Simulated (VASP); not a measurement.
# NiTe2 (Fm-3m) in VASP: settings compared

Aim: see how the results for NiTe2 move with the level of theory and the settings. Levels: PBE, r2SCAN. Tasks: single point, relaxation of cell and atoms.

Everything below comes from runs of VASP 6.6.1. Logs are shortened: lines on timing, memory, paths and dates and some standing lists are left out, and cuts for length are marked.

**1. The cell of the first run**

The structure is cubic, space group Fm-3m (No. 225). Conventional cell: a = 6.568 Å, b = 6.568 Å, c = 6.568 Å, α = 90.00°, β = 90.00°, γ = 90.00°. Ni (site symmetry m-3m) has 8 Te at 2.84 Å within 3.7 Å. Within 3.7 Å of Te (site symmetry -43m) lie 4 Ni at 2.84 Å and 6 Te at 3.28 Å.

**2. Single point, PBE**

Contents of INCAR:

```
SYSTEM = NiTe2
PREC = Accurate
ENCUT = 600
EDIFF = 1E-6
ISMEAR = -1
SIGMA = 0.02
LREAL = .False.
LASPH = .True.
NELM = 120
ALGO = Normal
ISIF = 2
LWAVE = .False.
LCHARG = .False.
GGA = PE
NBANDS = 18
GGA_COMPAT = .False.
```

Contents of KPOINTS:

```
Automatic mesh
0
Gamma
  6 6 6
  0 0 0
```

Contents of POSCAR:

```
NiTe2
1.0
    0.0000000000      3.2838348313      3.2838348313
    3.2838348313      0.0000000000      3.2838348313
    3.2838348313      3.2838348313      0.0000000000
Ni Te
1 2
Direct
    0.0000000000      0.0000000000      0.0000000000
    0.2500000000      0.2500000000      0.2500000000
    0.7500000000      0.7500000000      0.7500000000
```

Potentials or basis: VASP PAW PBE potentials, release 64 (Ni, Te).

Started as:

```
> cat potpaw_PBE.64/Ni/POTCAR potpaw_PBE.64/Te/POTCAR > POTCAR
> mpirun -np 1 vasp_std > vasp.out
```

OUTCAR:

```text
SYSTEM = NiTe2
   PREC = Accurate
   ENCUT = 600
   EDIFF = 1E-6
   ISMEAR = -1
   LREAL = .False.
   LASPH = .True.
   NELM = 120
   ISIF = 2
   GGA = PE

 ion  position               nearest neighbor table
   1  0.000  0.000  0.000-   3 2.84   3 2.84   3 2.84   2 2.84   3 2.84   2 2.84   2 2.84   2 2.84

   2  0.250  0.250  0.250-   1 2.84   1 2.84   1 2.84   1 2.84   3 3.28   3 3.28   3 3.28   3 3.28
                             3 3.28   3 3.28
   3  0.750  0.750  0.750-   1 2.84   1 2.84   1 2.84   1 2.84   2 3.28   2 3.28   2 3.28   2 3.28
                             2 3.28   2 3.28

  LATTYP: Found a face centered cubic cell.
 ALAT       =     6.5676696626

  Lattice vectors:

 A1 = (   0.0000000000,   3.2838348313,   3.2838348313)
 A2 = (   3.2838348313,   0.0000000000,   3.2838348313)
 A3 = (   3.2838348313,   3.2838348313,   0.0000000000)

Analysis of symmetry for initial positions (statically):
=====================================================================
 Subroutine PRICEL returns:
 Original cell was already a primitive cell.

 Routine SETGRP: Setting up the symmetry group for a
 face centered cubic supercell.

 Subroutine GETGRP returns: Found 48 space group operations
 (whereof 48 operations were pure point group operations)
 out of a pool of 48 trial point group operations.

The static configuration has the point symmetry O_h .

Analysis of symmetry for dynamics (positions and initial velocities):
=====================================================================
 Subroutine PRICEL returns:
 Original cell was already a primitive cell.

 Routine SETGRP: Setting up the symmetry group for a
 face centered cubic supercell.

 Subroutine GETGRP returns: Found 48 space group operations
 (whereof 48 operations were pure point group operations)
 out of a pool of 48 trial point group operations.

The dynamic configuration has the point symmetry O_h .

 Subroutine INISYM returns: Found 48 space group operations
 (whereof 48 operations are pure point group operations),
 and found     1 'primitive' translations

----------------------------------------------------------------------------------------

                                     Primitive cell

  volume of cell :      70.8229
[... 76 lines left out ...]
   ISPIN  =      1    spin polarized calculation?
   LNONCOLLINEAR =      F non collinear calculations
   LSORBIT =      F    spin-orbit coupling
   LASPH  =      T    aspherical Exc in radial PAW
   ENCUT  =  600.0 eV  44.10 Ry    6.64 a.u.   9.28  9.28  9.28*2*pi/ulx,y,z
   NELM   =    120;   NELMIN=  2; NELMDL= -5     # of ELM steps
   EDIFF  = 0.1E-05   stopping-criterion for ELM
   LREAL  =      F    real-space projection
   EDIFFG = 0.1E-04   stopping-criterion for IOM
   NSW    =      0    number of steps for IOM
   IBRION =     -1    ionic relax: 0-MD 1-quasi-New 2-CG
   NFREE  =      0    steps in history (QN), initial steepest desc. (CG)
   ISIF   =      2    stress and relaxation
   ISYM   =      2    0-nonsym 1-usesym 2-fastsym
   POTIM  = 0.5000    time-step for ionic-motion
   TEBEG  =    0.0;   TEEND  =   0.0 temperature during run
   PSTRESS=    0.0 pullay stress
   NELECT =      22.0000    total number of electrons
   NUPDOWN=      -1.0000    fix difference up-down
   EMIN   =  10.00;   EMAX   =-10.00  energy-range for DOS
   EFERMI =   0.00;   METHOD = LEGACY
   ISMEAR =    -1;   SIGMA  =   0.02  broadening in eV -4-tet -1-fermi 0-gaus
   EFERMI_NEDOS =   21; number of points for ismear=-14 and -15
   IALGO  =     38    algorithm
   IMIX   =      4    mixing-type and parameters
     AMIX     =   0.40;   BMIX     =  1.00
     AMIX_MAG =   1.60;   BMIX_MAG =  1.00
  volume/ion in A,a.u.               =      23.61       159.31
  Fermi-wavevector in a.u.,A,eV,Ry     =   1.108726  2.095189 16.725294  1.229274
  Thomas-Fermi vector in A             =   2.245257
   LORBIT       =      0    0 simple, 1 ext, 2 COOP (PROOUT), +10 PAW based schemes
   GGA     = PE    functional components
   LHFCALC =     F    Hartree Fock is set to
   AEXX    =    0.0000 exact exchange contribution
   IVDW    =     0    specifies the selected vdW correction
   LEPSILON=     F    determine dielectric tensor
   LRPA    =     F    only Hartree local field effects (RPA)
 non-spin polarized calculation
  energy-cutoff  :      600.00
  volume of cell :       70.82
 maximum number of plane-waves:      2421
 NGX is ok and might be reduce to    40
   NGX = 19   NGY = 19   NGZ = 19

 number of electron      21.9999993 magnetization

 Free energy of the ion-electron system (eV)
  ---------------------------------------------------
  ext. energy  EPLUGINS =         0.00000000
  ---------------------------------------------------
  free energy    TOTEN  =       -11.38807040 eV

  energy without entropy =      -11.38266465  energy(sigma->0) =      -11.38536753

 E-fermi :   8.1101     XC(G=0): -10.2535

 val. band max:        8.1049091894   @ k =  -0.3333   0.1667   0.0000
 cond. band min:       8.1561619252   @ k =   0.3333   0.1667   0.0000
 fundamental gap:      0.0512527358
 Fermi energy:         8.1101061703

 k-point     1 :       0.0000    0.0000    0.0000
  band No.  band energies     occupation
      1      -5.9903      2.00000
      2      -1.0586      2.00000
      3       3.6027      2.00000
      4       3.6027      2.00000
      5       3.6027      2.00000
      6       6.3485      2.00000
[... 313 lines left out ...]
      5       3.9884      2.00000
      6       5.6451      2.00000
[... 10 lines left out ...]
     17      15.8624      0.00000
     18      17.3688      0.00000

------------------------ aborting loop because EDIFF is reached ----------------------------------------

  FORCE on cell =-STRESS in cart. coord.  units (eV):
  Direction    XX          YY          ZZ          XY          YZ          ZX
  --------------------------------------------------------------------------------------
  -------------------------------------------------------------------------------------
  Total       -0.0413140     -0.0413140     -0.0413140      0.0000000      0.0000000     -0.0000000
  in kB       -0.9346173     -0.9346173     -0.9346173      0.0000000      0.0000000     -0.0000000
  external PRESSURE =      -0.9346173 kB  Pullay stress =       0.0000000 kB

 VOLUME and BASIS-vectors are now :
 -----------------------------------------------------------------------------
  energy-cutoff  :      600.00
  volume of cell :       70.82
      direct lattice vectors                 reciprocal lattice vectors
     0.000000000  3.283834831  3.283834831    -0.152261008  0.152261008  0.152261008
     3.283834831  0.000000000  3.283834831     0.152261008 -0.152261008  0.152261008
     3.283834831  3.283834831  0.000000000     0.152261008  0.152261008 -0.152261008

 POSITION                                       TOTAL-FORCE (eV/Angst)
 -----------------------------------------------------------------------------------
      0.00000      0.00000      0.00000        -0.000000     -0.000000     -0.000000
      1.64192      1.64192      1.64192        -0.000000     -0.000000     -0.000000
      4.92575      4.92575      4.92575         0.000000      0.000000      0.000000
 -----------------------------------------------------------------------------------
    total drift:                               -0.000000      0.000000      0.000000

  FREE ENERGIE OF THE ION-ELECTRON SYSTEM (eV)
  ---------------------------------------------------
  free  energy   TOTEN  =       -11.3880704003 eV

  energy  without entropy=      -11.3826646538  energy(sigma->0) =      -11.38536753
```

stdout:

```text
POSCAR found type information on POSCAR NiTe
 POSCAR found :  2 types and       3 ions
 scaLAPACK will be used
 LDA part: xc-table for (Slater+PW92), standard interpolation
 POSCAR, INCAR and KPOINTS ok, starting setup
 FFT: planning ... GRIDC
 FFT: planning ... GRID_SOFT
 FFT: planning ... GRID
 WAVECAR not read
 entering main loop
```

Run time: 37 s. Hardware: 1 thread of Intel Xeon 8481C, shared host; peak memory 0.24 GiB.

Results:

* Free energy: -11.3881 eV
* Pressure: -0.1 GPa
* Band gap on the k mesh: zero (bands 11 and 12 overlap by 1.27 eV)

Levels at points of the mesh, in eV from the Fermi level:
| k point | band 8 | band 9 | band 10 | band 11 | band 12 | band 13 | band 14 | band 15 |
| --- | --- | --- | --- | --- | --- | --- | --- | --- |
| (0.00, 0.00, 0.00) | -0.31 | -0.31 | -0.31 | -0.22 | -0.22 | -0.22 | 2.57 | 2.57 |
| (0.50, 0.00, 0.00) | -2.48 | -1.71 | -1.71 | -1.14 | -0.12 | -0.12 | 4.87 | 6.08 |
| (0.50, 0.50, 0.00) | -1.90 | -1.62 | -1.25 | 0.93 | 2.10 | 2.10 | 2.57 | 6.67 |

Caveat: the structure was generated, so it needn't be the stable form of NiTe2; spin-orbit coupling is left out, which moves the levels of the heavy elements.

(Part 1 of 2 ends here.)

The gap in the log of VASP goes by the Fermi energy; the results here count the filled bands.